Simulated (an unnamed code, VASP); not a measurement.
# Ir (Ir wire along [110], 7 atoms a period): VASP beside the unnamed code, part 2 of 2

One calculation is typed for both programs; each brings its own data sets. How far apart do they land? Of the first pair: The structure shown is the start of the unnamed-code relaxation below; VASP solves that cell, so the two are compared at the walk's first step.

VASP 6.6.1 and the unnamed code.

So far: The structure; the unnamed code: relaxation, PBE; VASP: single point, PBE, start cell, pair 1.

**3. VASP: single point, PBE, start cell, pair 1 (continued)**

Level of this step: PBE; plane waves and PAW (Ir) (VASP).

Numbers of over 12 decimals in the logs are rounded to 6 here.

From OUTCAR (step 3):

```text
ion  position               nearest neighbor table
   1  0.500  0.277  0.000-   3 2.74   5 2.74   2 2.74   5 2.74   3 2.74
   2  0.500  0.500  0.000-   1 2.74   7 2.74   4 2.74   5 2.74   6 2.74   3 2.74   5 2.74   6 2.74
                             3 2.74   4 2.74
   3  0.319  0.389  0.500-   1 2.74   1 2.74   2 2.74   2 2.74   4 2.74
   4  0.319  0.611  0.500-   7 2.74   7 2.74   2 2.74   2 2.74   3 2.74
   5  0.681  0.389  0.500-   1 2.74   1 2.74   2 2.74   2 2.74   6 2.74
   6  0.681  0.611  0.500-   7 2.74   7 2.74   2 2.74   2 2.74   5 2.74
   7  0.500  0.723  0.000-   4 2.74   6 2.74   2 2.74   6 2.74   4 2.74

  LATTYP: Found a simple orthorhombic cell.
 ALAT       =     2.7365030000
 B/A-ratio  =     3.8991369642
 C/A-ratio  =     4.4849210836

 Subroutine GETGRP returns: Found  8 space group operations
 (whereof  8 operations were pure point group operations)

The static configuration has the point symmetry D_2h.

 Found     16 irreducible k-points:

   k-points           NKPTS =     16   k-points in BZ     NKDIM =     16   number of bands    NBANDS=     39

   dimension x,y,z NGX =    70 NGY =   80 NGZ =   18
   dimension x,y,z NGXF=   140 NGYF=  160 NGZF=   36

   ENCUT  =  400.0 eV  29.40 Ry    5.42 a.u.  17.40 20.01  4.46*2*pi/ulx,y,z

   NELECT =      63.0000    total number of electrons

 k-points in reciprocal lattice and weights: Automatic mesh
   0.00000000  0.00000000  0.00000000       0.033
   0.00000000  0.00000000  0.03333333       0.067
   0.00000000  0.00000000  0.06666667       0.067
   0.00000000  0.00000000  0.10000000       0.067
   0.00000000  0.00000000  0.13333333       0.067
   0.00000000  0.00000000  0.16666667       0.067
   0.00000000  0.00000000  0.20000000       0.067
   0.00000000  0.00000000  0.23333333       0.067
   0.00000000  0.00000000  0.26666667       0.067
[...]
0.00000000  0.00000000  0.46666667       0.067
   0.00000000  0.00000000  0.50000000       0.033

 average (electrostatic) potential at core
       1 -59.2702       2 -60.2073       3 -59.1617       4 -59.1617       5 -59.1617
       6 -59.1617       7 -59.2702

 E-fermi :  -0.9406

 k-point     1 :       0.0000    0.0000    0.0000
  band No.  band energies     occupation
    ...
     30      -1.4021      1.99980
     31      -1.1706      1.98010
     32      -1.0338      1.73150
     33      -0.9472      1.06555
     34      -0.9190      0.78725
     35      -0.4487      0.00011
     36      -0.4268      0.00007
     37      -0.3015      0.00001
     38      -0.2622      0.00000
     39      -0.2370      0.00000

 k-point     2 :       0.0000    0.0000    0.0333
  band No.  band energies     occupation
    ...
     29      -1.7071      2.00000
     30      -1.3800      1.99969
     31      -1.2630      1.99684
     32      -1.0927      1.90891
     33      -0.9277      0.87130
     34      -0.7454      0.03954
     35      -0.6755      0.00991
     36      -0.4704      0.00016
     37      -0.3360      0.00001
     38      -0.3206      0.00001
    ...

 k-point     3 :       0.0000    0.0000    0.0667
  band No.  band energies     occupation
    ...
     29      -1.6018      2.00000
     30      -1.4820      1.99996
     31      -1.3304      1.99918
     32      -1.0330      1.72768
     33      -0.9085      0.68906
     34      -0.8463      0.26314
     35      -0.8168      0.15514
     36      -0.5360      0.00061
     37      -0.5276      0.00052
     38      -0.4139      0.00005
    ...

  Total      -12.5626385    -13.3510610    -19.8047306      0.0000000      0.0000000      0.0000000
  in kB      -56.1668879    -59.6918830    -88.5458965      0.0000000      0.0000000      0.0000000
  external PRESSURE =     -68.1348892 kB  Pullay stress =       0.0000000 kB

  energy-cutoff  :      400.00
  volume of cell :      358.35
      direct lattice vectors                 reciprocal lattice vectors
    10.670000000  0.000000000  0.000000000     0.093720712  0.000000000  0.000000000
     0.000000000 12.273000000  0.000000000     0.000000000  0.081479671  0.000000000
     0.000000000  0.000000000  2.736503000     0.000000000  0.000000000  0.365429894

 POSITION                                       TOTAL-FORCE (eV/Angst)
 -----------------------------------------------------------------------------------
      5.33500      3.40000      0.00000         0.000000      2.173598      0.000000
      5.33500      6.13650      0.00000         0.000000      0.000000      0.000000
      3.40000      4.76825      1.36825         1.634075      0.293868      0.000000
      3.40000      7.50475      1.36825         1.634075     -0.293868      0.000000
      7.27000      4.76825      1.36825        -1.634075      0.293868      0.000000
      7.27000      7.50475      1.36825        -1.634075     -0.293868      0.000000
      5.33500      8.87300      0.00000         0.000000     -2.173598      0.000000
 -----------------------------------------------------------------------------------
    total drift:                                0.000000      0.000000     -0.000172

  FREE ENERGIE OF THE ION-ELECTRON SYSTEM (eV)
  ---------------------------------------------------
  free  energy   TOTEN  =       -50.0696839131 eV

  energy  without entropy=      -49.9010544147  energy(sigma->0) =      -49.98536916

 total charge
# of ion       s       p       d       tot
------------------------------------------
    1        0.625   0.417   6.868   7.910
    2        0.639   0.667   6.865   8.172
    3        0.627   0.408   6.897   7.932
    4        0.627   0.408   6.897   7.932
    5        0.627   0.408   6.897   7.932
    6        0.627   0.408   6.897   7.932
    7        0.625   0.417   6.868   7.910
--------------------------------------------------
tot          4.398   3.134  48.189  55.721

[... 3 further parts left out ...]
```

**4. Comparison**

Known differences besides the potentials themselves: the data sets hold 119 valence electrons in the unnamed code (on its PAW soft_1 files) and 63 in VASP; the cutoff is 420 eV in the unnamed code and 400 eV in VASP. Total energies have different zeros and are not compared.

Forces (eV/Å; atoms numbered as in POSCAR):

```csv
atom,"unnamed code x, y, z","VASP x, y, z"
Ir1,"0.000, 2.217, 0.000","0.000, 2.174, 0.000"
Ir2,"0.000, 0.000, 0.000","0.000, 0.000, 0.000"
Ir3,"1.677, 0.307, 0.000","1.634, 0.294, 0.000"
Ir4,"1.677, -0.307, 0.000","1.634, -0.294, 0.000"
Ir5,"-1.677, 0.307, 0.000","-1.634, 0.294, 0.000"
Ir6,"-1.677, -0.307, 0.000","-1.634, -0.294, 0.000"
Ir7,"0.000, -2.217, 0.000","0.000, -2.174, 0.000"
```

The forces differ by 24 meV/Å r.m.s., which is 2.4 % of the r.m.s. force of 0.987 eV/Å (both taken over all components).

**5. The unnamed code: relaxation, PBE**

This run makes the geometry at which the two programs are then compared. The cell compared in this pair holds 345.37 Å³, against 358.35 Å³ for the pair before.

The structure compared here is the end of the unnamed-code relaxation.

This is the run of step 2 again, met here at its other cell.

**6. VASP: single point, PBE, cell relaxed in part, pair 2**

The same cell, functional, mesh and smearing now go to VASP, with its own data sets.

Contents of INCAR:

```
SYSTEM = Ir
PREC = Accurate
ENCUT = 500
EDIFF = 1E-06
NELM = 120
ISMEAR = -1
SIGMA = 0.05
LREAL = .FALSE.
ALGO = Normal
GGA = PE
NBANDS = 39
LASPH = .TRUE.
LORBIT = 11
LWAVE = .FALSE.
LCHARG = .FALSE.
ISIF = 2
GGA_COMPAT = .FALSE.
KPAR = 2
```

Contents of POSCAR:

```
Ir
1.0
   10.6700000000      0.0000000000      0.0000000000
    0.0000000000     12.2730000000      0.0000000000
    0.0000000000      0.0000000000      2.6373670684
Ir
7
Direct
    0.5000000000      0.2876402704      0.0000000000
    0.5000000000      0.5000000000      0.0000000000
    0.3245941942      0.3900358381      0.5000000000
    0.3245941942      0.6099641619      0.5000000000
    0.6754058058      0.3900358381      0.5000000000
    0.6754058058      0.6099641619      0.5000000000
    0.5000000000      0.7123597296      0.0000000000
```

Contents of KPOINTS:

```
Automatic mesh
0
Gamma
1 1 30
0 0 0
```

PAW data sets: Ir (PBE family, release 64).

Started as:

```
mpirun -np 2 vasp_std
```

The program printed:

```text
[... set-up lines as in an earlier step ...]
 entering main loop
       N       E                     dE             d eps       ncg     rms          rms(c)
DAV:   1     0.547668409233E+03    0.54767E+03   -0.23486E+04  1248   0.129E+03
DAV:   2     0.164788410586E+02   -0.53119E+03   -0.49321E+03  1269   0.389E+02
DAV:   3    -0.495349693107E+02   -0.66014E+02   -0.60385E+02  1720   0.114E+02
DAV:   4    -0.542883743466E+02   -0.47534E+01   -0.44731E+01  1778   0.337E+01
[...]
DAV:  20    -0.509792039376E+02   -0.80089E-05   -0.88231E-07   881   0.390E-03    0.175E-03
DAV:  21    -0.509792091018E+02   -0.51642E-05   -0.77172E-07   813   0.255E-03    0.683E-04
DAV:  22    -0.509792094442E+02   -0.34241E-06   -0.10069E-07   694   0.167E-03
   1 F= -.50979209E+02 E0= -.50912388E+02  d E =-.133642E+00
```

From OUTCAR (step 6):

```text
  Total        0.4972341      0.5484418      0.5512224      0.0000000      0.0000000      0.0000000
  in kB        2.3066716      2.5442242      2.5571234      0.0000000      0.0000000      0.0000000
  external PRESSURE =       2.4693397 kB  Pullay stress =       0.0000000 kB

 POSITION                                       TOTAL-FORCE (eV/Angst)
 -----------------------------------------------------------------------------------
      5.33500      3.53021      0.00000         0.000000     -0.086091     -0.000000
      5.33500      6.13650      0.00000        -0.000000      0.000000      0.000000
      3.46342      4.78691      1.31868        -0.065027     -0.014022      0.000000
      3.46342      7.48609      1.31868        -0.065027      0.014022      0.000000
      7.20658      4.78691      1.31868         0.065027     -0.014022      0.000000
      7.20658      7.48609      1.31868         0.065027      0.014022      0.000000
      5.33500      8.74279      0.00000         0.000000      0.086091      0.000000
 -----------------------------------------------------------------------------------
    total drift:                               -0.000000     -0.000000      0.000000

  FREE ENERGIE OF THE ION-ELECTRON SYSTEM (eV)
  ---------------------------------------------------
  free  energy   TOTEN  =       -50.9792094442 eV

  energy  without entropy=      -50.8455672620  energy(sigma->0) =      -50.91238835

[... 1 part as in an earlier step ...]

[... 2 further parts left out ...]
[key lines of the parts left out:]
E-fermi :  -0.7204
```

**7. Comparison**

What differs besides the data sets and the points named for the pairs above, as far as they apply: the data sets hold 119 valence electrons in the unnamed code (on its PAW soft_1 files) and 63 in VASP; the cutoff is 420 eV in the unnamed code and 500 eV in VASP; the unnamed code's pressure holds a Pulay correction, VASP's none. Total energies have different zeros and are not compared.

The two programs side by side:

```csv
quantity,unnamed code,VASP,difference
pressure (GPa),0.02,0.25,-0.23
```

Forces (eV/Å; atoms numbered as in POSCAR):

```csv
atom,"unnamed code x, y, z","VASP x, y, z"
Ir1,"0.000, -0.010, 0.000","0.000, -0.086, 0.000"
Ir2,"0.000, 0.000, 0.000","0.000, 0.000, 0.000"
Ir3,"0.009, 0.008, 0.000","-0.065, -0.014, 0.000"
Ir4,"0.009, -0.008, 0.000","-0.065, 0.014, 0.000"
Ir5,"-0.009, 0.008, 0.000","0.065, -0.014, 0.000"
Ir6,"-0.009, -0.008, 0.000","0.065, 0.014, 0.000"
Ir7,"0.000, 0.010, 0.000","0.000, 0.086, 0.000"
```

The forces differ by 41 meV/Å r.m.s., where the r.m.s. force is 0.006 eV/Å in the unnamed code and 0.039 eV/Å in VASP: the atoms lie near their places of rest in the unnamed code, so a percentage would say little (all taken over all components).

**8. Results**

| Quantity | Value |
| --- | --- |
| r.m.s. force difference (single point, PBE, start cell, pair 1) | 2.4 % of the r.m.s. force |
| r.m.s. force difference (single point, PBE, cell relaxed in part, pair 2) | 41 meV/Å |

In words: The r.m.s. force difference is 41 meV/Å (single point, PBE, cell relaxed in part, pair 2), beyond the 12 meV/Å picked in this series as the mark of a large difference. The data sets hold unlike numbers of valence electrons (119 in the unnamed code and 63 in VASP), so part of the differences may come from the potentials. What causes the difference of the single point, PBE, cell relaxed in part, pair 2 pair stays open here. How closely two codes agree says nothing of how well the functional describes the real material.

[Lines on the potential files, build, host, timing and source positions are cut from VASP's logs without a mark.]

[Logs are printed without paths, hosts, clocks, repeated set-up lines and the standing remarks that a program may print on its own settings, such as how far it seeks lower states.]

[Hosts, paths, dates, database ids (printed as entryN), source tags and the programs' standing remarks are cut or masked in the printed files.]

[VASP runs that did not converge can be left out without a line of their own.]
